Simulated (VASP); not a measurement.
Consider the following.

```
CsPbBr3
1.0
    5.93957     0.00000     0.00000
    0.00000     5.93957     0.00000
    0.00000     0.00000     5.93957
Cs Pb Br
1 1 3
Direct
  0.00000   0.00000   0.00000
  0.50000   0.50000   0.50000
  0.50000   0.00000   0.50000
  0.00000   0.50000   0.50000
  0.50000   0.50000   0.00000
```

Level of theory: r2SCAN meta-GGA, VASP's PBE PAW potentials (set 64) (plane waves; VASP 6.6.1). Numerical set-up: 400 eV cut-off, 4×4×4 Γ-centred mesh, tetrahedra with Blöchl corrections, potentials Cs_sv Pb_d Br.

Task: The job: CsPbBr$_{3}$ (cubic perovskite), 5 atoms, r2SCAN, static run, 400 eV, 4×4×4 Γ-centred mesh, then the bands along a high-symmetry path (six segments of 10 k-points each) in the same run. Roughly how much core time does it take on a busy server core?

Result: About 4 core-minutes (one run on a shared machine, a rough figure). It had 10 irreducible k-points on the mesh besides those of the band path, 26 bands, up to 3840 plane waves and 25 electronic steps.

The compound is CsPbBr3 in the cubic perovskite structure, the ideal cubic form; the compound distorts at low or room temperature. It was relaxed first.
